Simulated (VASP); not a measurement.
Level of theory: PBEsol GGA, VASP's PBE PAW potentials (set 64) (plane waves; VASP).

Input for VASP

**INCAR**
```
SYSTEM = Rb atom
PREC = Normal; ENCUT = 520; LREAL = .False.
LASPH = .True.; ISYM = 0
EDIFF = 1E-6; NELM = 200; ALGO = All
LMAXMIX = 4
ISMEAR = 0; SIGMA = 0.01
GGA = PS
ISPIN = 2; MAGMOM = 1; NUPDOWN = 1
LWAVE = .False.; LCHARG = .False.; LORBIT = 10
```

**POSCAR**
```
Rb atom
1
   12.0000000000     0.0000000000     0.0000000000
    0.0000000000    12.5000000000     0.0000000000
    0.0000000000     0.0000000000    13.0000000000
Rb
1
Direct
  0.0000000000   0.0000000000   0.0000000000
```

KPOINTS:
```
K-points
0
G
1 1 1
```

POTCAR, in this order: Rb_sv (PBE.64 set). Program: vasp_gam. Read from the step before: WAVECAR.

Output of the run:

**OUTCAR**
```
 ion  position               nearest neighbor table
   1  0.000  0.000  0.000-
 Subroutine IBZKPT returns following result:
 Found      1 irreducible k-points:

 Following reciprocal coordinates:
            Coordinates               Weight
  0.000000  0.000000  0.000000      1.000000
   k-points           NKPTS =      1   k-points in BZ     NKDIM =      1   number of bands    NBANDS=      9
   number of dos      NEDOS =    301   number of ions     NIONS =      1
   total plane-waves  NPLWV = 392000
   dimension x,y,z NGX =    70 NGY =   70 NGZ =   80
   dimension x,y,z NGXF=   140 NGYF=  140 NGZF=  160
   ions per type =               1
   PREC   = normal    normal or accurate (medium, high low for compatibility)
   ISTART =      1    job   : 0-new  1-cont  2-samecut
   ICHARG =      0    charge: 1-file 2-atom 10-const
   ISPIN  =      2    spin polarized calculation?
   LNONCOLLINEAR =      F non collinear calculations
   LSORBIT =      F    spin-orbit coupling
   INIWAV =      1    electr: 0-lowe 1-rand  2-diag
   ENCUT  =  520.0 eV  38.22 Ry    6.18 a.u.  22.31 23.24 24.17*2*pi/ulx,y,z
   NELM   =    200;   NELMIN=  2; NELMDL=  0     # of ELM steps
   EDIFF  = 0.1E-05   stopping-criterion for ELM
   LREAL  =      F    real-space projection
   NLSPLINE    = F    spline interpolate recip. space projectors
   LMAXMIX     =    4 max onsite mixed and CHGCAR
   VOSKOWN=      0    Vosko Wilk Nusair interpolation
   EDIFFG = 0.1E-04   stopping-criterion for IOM
   NSW    =      0    number of steps for IOM
   NBLOCK =      1;   KBLOCK =      1    inner block; outer block
   IBRION =     -1    ionic relax: 0-MD 1-quasi-New 2-CG
   NFREE  =      0    steps in history (QN), initial steepest desc. (CG)
   ISIF   =      2    stress and relaxation
   ISYM   =      0    0-nonsym 1-usesym 2-fastsym
   TEIN   =    0.0    initial temperature
   TEBEG  =    0.0;   TEEND  =   0.0 temperature during run
   SMASS  =  -3.00    Nose mass-parameter (am)
   PSTRESS=    0.0 pullay stress
   NELECT =       9.0000    total number of electrons
   EFERMI =   0.00;   METHOD = LEGACY
   ISMEAR =     0;   SIGMA  =   0.01  broadening in eV -4-tet -1-fermi 0-gaus
   IALGO  =     58    algorithm
   LDIAG  =      T    sub-space diagonalisation (order eigenvalues)
   IMIX   =      4    mixing-type and parameters
     AMIX     =   0.40;   BMIX     =  1.00
     AMIX_MAG =   1.60;   BMIX_MAG =  1.00
     AMIN     =   0.10
   GGA     = PS    functional components
   VOSKOWN =     0    Vosko Wilk Nusair interpolation
   LHFCALC =     F    Hartree Fock is set to
   LHFONE  =     F    Hartree Fock one center treatment
   AEXX    =    0.0000 exact exchange contribution
   IVDW    =     0    specifies the selected vdW correction
   LEPSILON=     F    determine dielectric tensor
   LRPA    =     F    only Hartree local field effects (RPA)
  energy-cutoff  :      520.00
  volume of cell :     1950.00
      direct lattice vectors                 reciprocal lattice vectors
    12.000000000  0.000000000  0.000000000     0.083333333  0.000000000  0.000000000
     0.000000000 12.500000000  0.000000000     0.000000000  0.080000000  0.000000000
     0.000000000  0.000000000 13.000000000     0.000000000  0.000000000  0.076923077
 k-point     1 :   0.0000 0.0000 0.0000  plane waves:   26244
 maximum number of plane-waves:     26244
```

File OSZICAR:
```
       N       E                     dE             d eps       ncg     rms           ort
SDA:   1    -0.198595010811E+00   -0.19860E+00    0.00000E+00     9   0.239E-02   0.000E+00
CGA:   2    -0.199648476144E+00   -0.10535E-02   -0.10486E-02     9   0.567E-03   0.213E-04
CGA:   3    -0.199799181900E+00   -0.15071E-03   -0.15073E-03     9   0.257E-03  -0.970E-06
CGA:   4    -0.199859759504E+00   -0.60578E-04   -0.60577E-04     9   0.120E-03  -0.329E-06
CGA:   5    -0.199890190156E+00   -0.30431E-04   -0.30495E-04     9   0.408E-04  -0.276E-05
CGA:   6    -0.199900085070E+00   -0.98949E-05   -0.99161E-05     9   0.138E-04  -0.134E-05
CGA:   7    -0.199903208355E+00   -0.31233E-05   -0.31234E-05     9   0.334E-05  -0.102E-06
CGA:   8    -0.199904125186E+00   -0.91683E-06   -0.92157E-06     9   0.122E-05  -0.112E-06
   1 F= -.19990413E+00 E0= -.19990413E+00  d E =-.165548E-17  mag=     1.0000
```

### OUTCAR
```
------------------------ aborting loop because EDIFF is reached ----------------------------------------
  FORCE on cell =-STRESS in cart. coord.  units (eV):
  Direction    XX          YY          ZZ          XY          YZ          ZX
  --------------------------------------------------------------------------------------
  Total       -0.0640414     -0.0462736     -0.0338894      0.0000000     -0.0000000      0.0000000
  in kB       -0.0526183     -0.0380197     -0.0278446      0.0000000     -0.0000000      0.0000000
  external PRESSURE =      -0.0394942 kB  Pullay stress =       0.0000000 kB
  volume of cell :     1950.00
      direct lattice vectors                 reciprocal lattice vectors
    12.000000000  0.000000000  0.000000000     0.083333333  0.000000000  0.000000000
     0.000000000 12.500000000  0.000000000     0.000000000  0.080000000  0.000000000
     0.000000000  0.000000000 13.000000000     0.000000000  0.000000000  0.076923077
 POSITION                                       TOTAL-FORCE (eV/Angst)
 -----------------------------------------------------------------------------------
      0.00000      0.00000      0.00000        -0.000000      0.000000     -0.000000
 -----------------------------------------------------------------------------------
    total drift:                               -0.000000      0.000000     -0.000000
  FREE ENERGIE OF THE ION-ELECTRON SYSTEM (eV)
  ---------------------------------------------------
  free  energy   TOTEN  =        -0.1999041252 eV

  energy  without entropy=       -0.1999041252  energy(sigma->0) =       -0.19990413

 total charge

# of ion       s       p       d       tot
------------------------------------------
    1        1.971   5.313   0.000   7.285

 magnetization (x)

# of ion       s       p       d       tot
------------------------------------------
    1        0.045  -0.005   0.000   0.040
```
(Selected blocks of OUTCAR.)

The atom is in its ground state, a doublet with one unpaired 5s electron.

The cell is a free atom in a box.
